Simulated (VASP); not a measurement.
# CsCoF4 (P4/mmm) in VASP: single point with r2SCAN

Aim: the single point of CsCoF4 with r2SCAN.

All numbers are computed with VASP 6.6.1; they aren't measurements. Logs are shortened: lines on timing, memory, paths and dates and some standing lists are left out, and cuts for length are marked.

## (1) The cell of the first run

Symmetry: P4/mmm, No. 123, tetragonal system. Conventional cell: a = 3.675 Å, b = 3.675 Å, c = 6.334 Å, α = 90.00°, β = 90.00°, γ = 90.00°. Within 3.9 Å of Cs (site symmetry 4/mmm) lie 16 F at 2.96 to 3.66 Å and 4 Cs at 3.68 Å. Co (site symmetry 4/mmm) has 6 F at 1.75 to 1.84 Å within 2.3 Å. Within 2.4 Å of F (site symmetry mmm) lie 2 Co at 1.84 Å. F (site symmetry 4mm) has 1 Co at 1.75 Å within 2.3 Å.

## (2) Single point, r2SCAN

The input, POSCAR:

```
CsCoF4
1.0
    3.6750597500      0.0000000000      0.0000000000
    0.0000000000      3.6750597500      0.0000000000
    0.0000000000      0.0000000000      6.3344707400
Cs Co F
1 1 4
Direct
    0.5000000000      0.5000000000      0.5000000000
    0.0000000000      0.0000000000      0.0000000000
    0.5000000000      0.0000000000      0.0000000000
    0.0000000000      0.5000000000      0.0000000000
    0.0000000000      0.0000000000      0.2770000000
    0.0000000000      0.0000000000      0.7230000000
```

The input, INCAR.step1:

```
SYSTEM = CsCoF4
  PREC = Accurate
  ENCUT = 520
  ISMEAR = 0
  SIGMA = 0.0302
  LREAL = .FALSE.
  LASPH = .TRUE.
  NELM = 100
  NBANDS = 32
  GGA = PE
  ALGO = Normal
  EDIFF = 1E-4
  LWAVE = .TRUE.
  LCHARG = .FALSE.
```

The input, INCAR.step2:

```
SYSTEM = CsCoF4
  PREC = Accurate
  ENCUT = 520
  EDIFF = 1E-6
  ISMEAR = 0
  SIGMA = 0.0302
  LREAL = .FALSE.
  LASPH = .TRUE.
  NELM = 100
  ALGO = Normal
  ISIF = 2
  LWAVE = .FALSE.
  LCHARG = .FALSE.
  METAGGA = R2SCAN
  LMIXTAU = .TRUE.
  NBANDS = 32
  ISTART = 1
```

The input, KPOINTS:

```
regular mesh
0
G
  7 7 4
  0 0 0
```

Potentials or basis: VASP PAW PBE potentials, release 64 (Cs_sv, Co, F).

On the command line:

```bash
cat potpaw_PBE.64/Cs_sv/POTCAR potpaw_PBE.64/Co/POTCAR potpaw_PBE.64/F/POTCAR > POTCAR
cp INCAR.step1 INCAR
mpirun -np 1 vasp_std > vasp.out
cp INCAR.step2 INCAR
mpirun -np 1 vasp_std > vasp.out
```

OUTCAR:

```text
SYSTEM = CsCoF4
   PREC = Accurate
   ENCUT = 520
   EDIFF = 1E-6
   ISMEAR = 0
   LREAL = .FALSE.
   LASPH = .TRUE.
   NELM = 100
   ISIF = 2
   METAGGA = R2SCAN
   ISTART = 1

 ion  position               nearest neighbor table
   1  0.500  0.500  0.500-
   2  0.000  0.000  0.000-   5 1.75   6 1.75   3 1.84   4 1.84   4 1.84   3 1.84
   3  0.500  0.000  0.000-   2 1.84   2 1.84
   4  0.000  0.500  0.000-   2 1.84   2 1.84
   5  0.000  0.000  0.277-   2 1.75
   6  0.000  0.000  0.723-   2 1.75

  LATTYP: Found a simple tetragonal cell.
 ALAT       =     3.6750597500
 C/A-ratio  =     1.7236374837

  Lattice vectors:

 A1 = (   3.6750597500,   0.0000000000,   0.0000000000)
 A2 = (   0.0000000000,   3.6750597500,   0.0000000000)
 A3 = (   0.0000000000,   0.0000000000,   6.3344707400)

Analysis of symmetry for initial positions (statically):
=====================================================================
 Subroutine PRICEL returns:
 Original cell was already a primitive cell.

 Routine SETGRP: Setting up the symmetry group for a
 simple tetragonal supercell.

 Subroutine GETGRP returns: Found 16 space group operations
 (whereof 16 operations were pure point group operations)
 out of a pool of 16 trial point group operations.

The static configuration has the point symmetry D_4h.

Analysis of symmetry for dynamics (positions and initial velocities):
=====================================================================
 Subroutine PRICEL returns:
 Original cell was already a primitive cell.

 Routine SETGRP: Setting up the symmetry group for a
 simple tetragonal supercell.

 Subroutine GETGRP returns: Found 16 space group operations
 (whereof 16 operations were pure point group operations)
 out of a pool of 16 trial point group operations.

The dynamic configuration has the point symmetry D_4h.

 Subroutine INISYM returns: Found 16 space group operations
 (whereof 16 operations are pure point group operations),
 and found     1 'primitive' translations

----------------------------------------------------------------------------------------

                                     Primitive cell

  volume of cell :      85.5538

  direct lattice vectors                    reciprocal lattice vectors
     3.675059750  0.000000000  0.000000000     0.272104420  0.000000000  0.000000000
     0.000000000  3.675059750  0.000000000     0.000000000  0.272104420  0.000000000
     0.000000000  0.000000000  6.334470740     0.000000000  0.000000000  0.157866386

  length of vectors
     3.675059750  3.675059750  6.334470740     0.272104420  0.272104420  0.157866386

  position of ions in fractional coordinates (direct lattice)
     0.500000000  0.500000000  0.500000000
     0.000000000  0.000000000  0.000000000
     0.500000000  0.000000000  0.000000000
     0.000000000  0.500000000  0.000000000
     0.000000000  0.000000000  0.277000000
     0.000000000  0.000000000  0.723000000

  ion indices of the primitive-cell ions
   primitive index   ion index
                 1           1
                 2           2
                 3           3
                 4           4
                 5           5
                 6           6

----------------------------------------------------------------------------------------

 KPOINTS: regular mesh

Automatic generation of k-mesh.
 Grid dimensions read from file:
 generate k-points for:    7    7    4

 Generating k-lattice:

  Cartesian coordinates                     Fractional coordinates (reciprocal lattice)
     0.038872060  0.000000000  0.000000000     0.142857143  0.000000000  0.000000000
     0.000000000  0.038872060  0.000000000     0.000000000  0.142857143  0.000000000
     0.000000000  0.000000000  0.039466596     0.000000000  0.000000000  0.250000000

  Length of vectors
     0.038872060  0.038872060  0.039466596

  Shift w.r.t. Gamma in fractional coordinates (k-lattice)
     0.000000000  0.000000000  0.000000000

 Subroutine IBZKPT returns following result:
 ===========================================

 Found     30 irreducible k-points:

 Following reciprocal coordinates:
            Coordinates               Weight
  0.000000  0.000000  0.000000      1.000000
  0.142857  0.000000  0.000000      4.000000
  0.285714  0.000000  0.000000      4.000000
  0.428571  0.000000  0.000000      4.000000
  0.142857  0.142857  0.000000      4.000000
  0.285714  0.142857  0.000000      8.000000
[... 16 lines left out ...]
  0.285714  0.000000  0.500000      4.000000
  0.428571  0.000000  0.500000      4.000000
 [... further k-points ...]
   k-points           NKPTS =     30   k-points in BZ     NKDIM =     30   number of bands    NBANDS=     32
   number of dos      NEDOS =    301   number of ions     NIONS =      6
   total plane-waves  NPLWV =  37632
   dimension x,y,z NGX =    28 NGY =   28 NGZ =   48
   dimension x,y,z NGXF=    56 NGYF=   56 NGZF=   96
   ions per type =               1   1   4
   NGX,Y,Z   is equivalent  to a cutoff of  12.67, 12.67, 12.60 a.u.
   NGXF,Y,Z  is equivalent  to a cutoff of  25.33, 25.33, 25.19 a.u.
 SYSTEM =  CsCoF4
   PREC   = accura    normal or accurate (medium, high low for compatibility)
   ISTART =      1    job   : 0-new  1-cont  2-samecut
   ICHARG =      0    charge: 1-file 2-atom 10-const
   ISPIN  =      1    spin polarized calculation?
   LNONCOLLINEAR =      F non collinear calculations
   LSORBIT =      F    spin-orbit coupling
   LASPH  =      T    aspherical Exc in radial PAW
   ENCUT  =  520.0 eV  38.22 Ry    6.18 a.u.   6.83  6.83 11.78*2*pi/ulx,y,z
   NELM   =    100;   NELMIN=  2; NELMDL=  0     # of ELM steps
   EDIFF  = 0.1E-05   stopping-criterion for ELM
   LREAL  =      F    real-space projection
[... 7 lines left out ...]
   TEBEG  =    0.0;   TEEND  =   0.0 temperature during run
   PSTRESS=    0.0 pullay stress
   NELECT =      46.0000    total number of electrons
   NUPDOWN=      -1.0000    fix difference up-down
   EMIN   =  10.00;   EMAX   =-10.00  energy-range for DOS
   EFERMI =   0.00;   METHOD = LEGACY
   ISMEAR =     0;   SIGMA  =   0.03  broadening in eV -4-tet -1-fermi 0-gaus
   EFERMI_NEDOS =   21; number of points for ismear=-14 and -15
   IALGO  =     38    algorithm
   IMIX   =      4    mixing-type and parameters
     AMIX     =   0.40;   BMIX     =  1.00
     AMIX_MAG =   1.60;   BMIX_MAG =  1.00
  volume/ion in A,a.u.               =      14.26        96.22
  Fermi-wavevector in a.u.,A,eV,Ry     =   1.331214  2.515629 24.111286  1.772129
  Thomas-Fermi vector in A             =   2.460242
   LORBIT       =      0    0 simple, 1 ext, 2 COOP (PROOUT), +10 PAW based schemes
   METAGGA = R2SCAN    functional components
   LHFCALC =     F    Hartree Fock is set to
   AEXX    =    0.0000 exact exchange contribution
   IVDW    =     0    specifies the selected vdW correction
   LEPSILON=     F    determine dielectric tensor
   LRPA    =     F    only Hartree local field effects (RPA)
 non-spin polarized calculation
 Gauss-broadening in eV      SIGMA  =   0.03
  energy-cutoff  :      520.00
  volume of cell :       85.55
 maximum number of plane-waves:      2343
 NGX is ok and might be reduce to    28
   NGX = 13   NGY = 13   NGZ = 23

 number of electron      45.9999966 magnetization

 Free energy of the ion-electron system (eV)
  ---------------------------------------------------
  ext. energy  EPLUGINS =         0.00000000
  ---------------------------------------------------
  free energy    TOTEN  =       -64.89631659 eV

  energy without entropy =      -64.89631659  energy(sigma->0) =      -64.89631659

 E-fermi :   0.8161     XC(G=0): -10.4949

 val. band max:        0.6631134393   @ k =   0.4286   0.4286   0.5000
 cond. band min:       0.9524479456   @ k =   0.0000   0.0000   0.0000
 fundamental gap:      0.2893345063
 Fermi energy:         0.8161189330

 k-point     1 :       0.0000    0.0000    0.0000
  band No.  band energies     occupation
      1     -23.8832      2.00000
      2     -23.0640      2.00000
      3     -22.4542      2.00000
      4     -22.2313      2.00000
      5     -18.7744      2.00000
      6      -5.3926      2.00000
[... 24 lines left out ...]
     31      13.2619      0.00000
     32      14.0296      0.00000

 k-point     2 :       0.1429    0.0000    0.0000
  band No.  band energies     occupation
      1     -23.8240      2.00000
      2     -23.0747      2.00000
      3     -22.4474      2.00000
      4     -22.2257      2.00000
      5     -18.7568      2.00000
      6      -5.5313      2.00000
[... 24 lines left out ...]
     31      13.4512      0.00000
     32      13.8818      0.00000

 k-point     3 :       0.2857    0.0000    0.0000
  band No.  band energies     occupation
      1     -23.6754      2.00000
      2     -23.1132      2.00000
      3     -22.4343      2.00000
      4     -22.2141      2.00000
      5     -18.7158      2.00000
      6      -6.0962      2.00000
[... 24 lines left out ...]
     31      12.5393      0.00000
     32      14.2867      0.00000

 k-point     4 :       0.4286    0.0000    0.0000
  band No.  band energies     occupation
      1     -23.5231      2.00000
      2     -23.1735      2.00000
      3     -22.4258      2.00000
      4     -22.2045      2.00000
      5     -18.6812      2.00000
      6      -6.5853      2.00000
[... 24 lines left out ...]
     31      12.7153      0.00000
     32      14.5335      0.00000

 k-point     5 :       0.1429    0.1429    0.0000
  band No.  band energies     occupation
      1     -23.7657      2.00000
      2     -23.0835      2.00000
      3     -22.4433      2.00000
      4     -22.2207      2.00000
      5     -18.7346      2.00000
      6      -5.5237      2.00000
[... 584 lines left out ...]
     31      12.9389      0.00000
     32      14.0369      0.00000

 k-point    22 :       0.1429    0.0000    0.5000
  band No.  band energies     occupation
      1     -23.8124      2.00000
      2     -23.0746      2.00000
      3     -22.3828      2.00000
      4     -22.3144      2.00000
      5     -18.7464      2.00000
      6      -5.5513      2.00000
[... 24 lines left out ...]
     31      12.8432      0.00000
     32      13.4615      0.00000

 k-point    23 :       0.2857    0.0000    0.5000
  band No.  band energies     occupation
      1     -23.6658      2.00000
      2     -23.1130      2.00000
      3     -22.3431      2.00000
      4     -22.3240      2.00000
      5     -18.7113      2.00000
      6      -5.9988      2.00000
[... 24 lines left out ...]
     31      12.5599      0.00000
     32      12.6342      0.00000

 k-point    24 :       0.4286    0.0000    0.5000
  band No.  band energies     occupation
      1     -23.5160      2.00000
      2     -23.1731      2.00000
      3     -22.3335      2.00000
      4     -22.3109      2.00000
      5     -18.6824      2.00000
      6      -6.3884      2.00000
[... 24 lines left out ...]
     31      12.4724      0.00000
     32      14.0240      0.00000

 [... further k-points ...]

------------------------ aborting loop because EDIFF is reached ----------------------------------------

  FORCE on cell =-STRESS in cart. coord.  units (eV):
  Direction    XX          YY          ZZ          XY          YZ          ZX
  --------------------------------------------------------------------------------------
  -------------------------------------------------------------------------------------
  Total        3.5216016      3.5216016      5.6852158      0.0000000      0.0000000     -0.0000000
  in kB       65.9495239     65.9495239    106.4678270      0.0000000      0.0000000     -0.0000000
  external PRESSURE =      79.4556249 kB  Pullay stress =       0.0000000 kB

 VOLUME and BASIS-vectors are now :
 -----------------------------------------------------------------------------
  energy-cutoff  :      520.00
  volume of cell :       85.55
      direct lattice vectors                 reciprocal lattice vectors
     3.675059750  0.000000000  0.000000000     0.272104420  0.000000000  0.000000000
     0.000000000  3.675059750  0.000000000     0.000000000  0.272104420  0.000000000
     0.000000000  0.000000000  6.334470740     0.000000000  0.000000000  0.157866386

 POSITION                                       TOTAL-FORCE (eV/Angst)
 -----------------------------------------------------------------------------------
      1.83753      1.83753      3.16724         0.000000     -0.000000      0.000000
      0.00000      0.00000      0.00000         0.000000     -0.000000      0.000000
      1.83753      0.00000      0.00000         0.000000     -0.000000      0.000000
      0.00000      1.83753      0.00000         0.000000     -0.000000      0.000000
      0.00000      0.00000      1.75465        -0.000000     -0.000000      1.343953
      0.00000      0.00000      4.57982         0.000000      0.000000     -1.343953
 -----------------------------------------------------------------------------------
    total drift:                               -0.000000      0.000000     -0.000000

  FREE ENERGIE OF THE ION-ELECTRON SYSTEM (eV)
  ---------------------------------------------------
  free  energy   TOTEN  =       -64.8963165870 eV

  energy  without entropy=      -64.8963165870  energy(sigma->0) =      -64.89631659
```

It took 3.7 min on 1 thread of Intel Xeon Platinum 8488C (Sapphire Rapids), shared host; peak memory 0.25 GiB.

Results:

* Free energy: -64.8963 eV
* Pressure: 7.9 GPa
* Largest force: 1.344 eV/Å
* Band gap on the k mesh: 0.29 eV (least direct gap 0.62 eV)

Forces in eV/Å, atoms in the order of the input:
```
Cs   0.000  0.000  0.000
Co   0.000  0.000  0.000
F    0.000  0.000  0.000
F    0.000  0.000  0.000
F    0.000  0.000  1.344
F    0.000  0.000 -1.344
```

Caveat: the cell stands under pressure; the PAW data sets were made with another functional, which shifts forces and pressure a little; spin-orbit coupling is left out, which moves the levels of the heavy elements; an odd mesh through Γ misses points on the zone boundary, where band edges can lie. Spin polarisation is off, so any magnetic state and its effect on volume and gap are missing.
